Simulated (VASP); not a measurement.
Calculation: LDA (Ceperley-Alder, Perdew-Zunger), VASP's LDA PAW potentials (set 64) (plane waves; VASP 6.6.1).

A VASP calculation is set up with these files.

### POSCAR
```
CrO2
1
    4.4480500000     0.0000000000     0.0000000000
    0.0000000000     4.5292400000     0.0000000000
    0.0000000000     0.0000000000     2.9859600000
Cr O
2 4
Direct
  0.5000000000   0.5000000000   0.5000000000
  0.0000000000   0.0000000000   0.0000000000
  0.7929700000   0.1898200000   0.5000000000
  0.2070300000   0.8101800000   0.5000000000
  0.2929700000   0.3101800000   0.0000000000
  0.7070300000   0.6898200000   0.0000000000
```

File KPOINTS:
```
Regular mesh
0
gamma
 4 4 5
0 0 0
```

**INCAR**
```
! general
SYSTEM   =  CrO2
PREC     =  Accurate
ENCUT    =  400
LREAL    =  .False.   ! projection in real space or not
LASPH    =  .True.   ! aspherical one-centre terms

! electronic loop
EDIFF    =  1E-6   ! SCF stop (eV)
NELM     =  100   ! most electronic steps
ALGO     =  Normal   ! blocked Davidson
LMAXMIX  =  4   ! l cut-off of mixed one-centre charges

! smearing
ISMEAR   =  0
SIGMA    =  0.272   ! width (eV)

! spin
ISPIN    =  2

! ions
ISIF     =  2

! output
LWAVE    =  .False.
LCHARG   =  .False.
LORBIT   =  11
```

POTCAR, in this order: Cr_pv O (LDA.64 set). Program: vasp_std. The INCAR's line for the spin-polarised start is left out here.

What VASP printed:

**OSZICAR**
```
       N       E                     dE             d eps       ncg     rms          rms(c)
DAV:   1     0.517011651537E+03    0.51701E+03   -0.23228E+04  3372   0.143E+03
DAV:   2    -0.196448125812E+02   -0.53666E+03   -0.50418E+03  3753   0.457E+02
DAV:   3    -0.698850085795E+02   -0.50240E+02   -0.49342E+02  3716   0.147E+02
DAV:   4    -0.710886964645E+02   -0.12037E+01   -0.11740E+01  4091   0.223E+01
DAV:   5    -0.711239858148E+02   -0.35289E-01   -0.35280E-01  4230   0.355E+00    0.348E+01
DAV:   6    -0.662774587557E+02    0.48465E+01   -0.14051E+02  3869   0.964E+01    0.448E+01
DAV:   7    -0.582614757502E+02    0.80160E+01   -0.85785E+01  3955   0.103E+02    0.165E+01
DAV:   8    -0.563711982036E+02    0.18903E+01   -0.69051E+00  3537   0.201E+01    0.967E+00
DAV:   9    -0.552992811344E+02    0.10719E+01   -0.24764E+00  4222   0.142E+01    0.261E+00
DAV:  10    -0.552864863429E+02    0.12795E-01   -0.23418E-01  4119   0.351E+00    0.140E+00
DAV:  11    -0.552784004662E+02    0.80859E-02   -0.51624E-02  4068   0.203E+00    0.104E+00
DAV:  12    -0.552727431716E+02    0.56573E-02   -0.21096E-02  4028   0.959E-01    0.433E-01
DAV:  13    -0.552719759854E+02    0.76719E-03   -0.49974E-03  4312   0.699E-01    0.145E-01
DAV:  14    -0.552720170192E+02   -0.41034E-04   -0.51768E-04  4372   0.161E-01    0.899E-02
DAV:  15    -0.552719421421E+02    0.74877E-04   -0.24897E-04  4147   0.105E-01    0.253E-02
DAV:  16    -0.552719428028E+02   -0.66066E-06   -0.13431E-05  3932   0.232E-02    0.162E-02
DAV:  17    -0.552719413793E+02    0.14234E-05   -0.75344E-06  4060   0.253E-02    0.503E-03
DAV:  18    -0.552719412979E+02    0.81486E-07   -0.61641E-07  2157   0.649E-03
   1 F= -.55271941E+02 E0= -.55234507E+02  d E =-.748684E-01  mag=     3.9985
```

File OUTCAR:
```
------------------------ aborting loop because EDIFF is reached ----------------------------------------
  FORCE on cell =-STRESS in cart. coord.  units (eV):
  Direction    XX          YY          ZZ          XY          YZ          ZX
  --------------------------------------------------------------------------------------
  Total      -10.7991338    -10.9128920    -13.6543531     -0.0000000      0.0000000      0.0000000
  in kB     -287.6209553   -290.6507580   -363.6660254     -0.0000000      0.0000000      0.0000000
  external PRESSURE =    -313.9792462 kB  Pullay stress =       0.0000000 kB
  volume of cell :       60.16
      direct lattice vectors                 reciprocal lattice vectors
     4.448050000  0.000000000  0.000000000     0.224817617  0.000000000  0.000000000
     0.000000000  4.529240000  0.000000000     0.000000000  0.220787594  0.000000000
     0.000000000  0.000000000  2.985960000     0.000000000  0.000000000  0.334900668
 POSITION                                       TOTAL-FORCE (eV/Angst)
 -----------------------------------------------------------------------------------
      2.22403      2.26462      1.49298         0.000000      0.000000      0.000000
      0.00000      0.00000      0.00000         0.000000      0.000000      0.000000
      3.52717      0.85974      1.49298         0.360198     -0.204806      0.000000
      0.92088      3.66950      1.49298        -0.360198      0.204806     -0.000000
      1.30315      1.40488      0.00000         0.360198      0.204806      0.000000
      3.14490      3.12436      0.00000        -0.360198     -0.204806     -0.000000
 -----------------------------------------------------------------------------------
    total drift:                                0.000000      0.000000      0.000000
  FREE ENERGIE OF THE ION-ELECTRON SYSTEM (eV)
  ---------------------------------------------------
  free  energy   TOTEN  =       -55.2719412979 eV

  energy  without entropy=      -55.1970728845  energy(sigma->0) =      -55.23450709

 total charge

# of ion       s       p       d       tot
------------------------------------------
    1        0.338   6.417   3.978  10.733
    2        0.338   6.417   3.978  10.733
    3        1.582   3.419   0.000   5.000
    4        1.582   3.419   0.000   5.000
    5        1.582   3.419   0.000   5.000
    6        1.582   3.419   0.000   5.000
--------------------------------------------------
tot          7.003  26.508   7.957  41.467

 magnetization (x)

# of ion       s       p       d       tot
------------------------------------------
    1        0.025   0.024   2.012   2.061
    2        0.025   0.024   2.012   2.061
    3       -0.002  -0.061   0.000  -0.064
    4       -0.002  -0.061   0.000  -0.064
    5       -0.002  -0.061   0.000  -0.064
    6       -0.002  -0.061   0.000  -0.064
--------------------------------------------------
tot          0.041  -0.198   4.024   3.866
```
(Selected blocks of OUTCAR.)

At this cut-off the stress carries a Pulay error, which pulls relaxed volumes low. The run has a spin-polarised start. Other spin orders were not tried in this run.

The structure comes from a computed database's CrO2 entry (Pnnm); how it stands against other phases isn't given here. The cell was not relaxed at this level. The k-mesh is coarse (spacing up to 0.42 per Å, 2π included), so the numbers may not be converged in it. The run is one of a series of settings (GGA removed, POTCAR Cr_pv O (LDA.64 set) against the base run), some of them coarse on purpose.
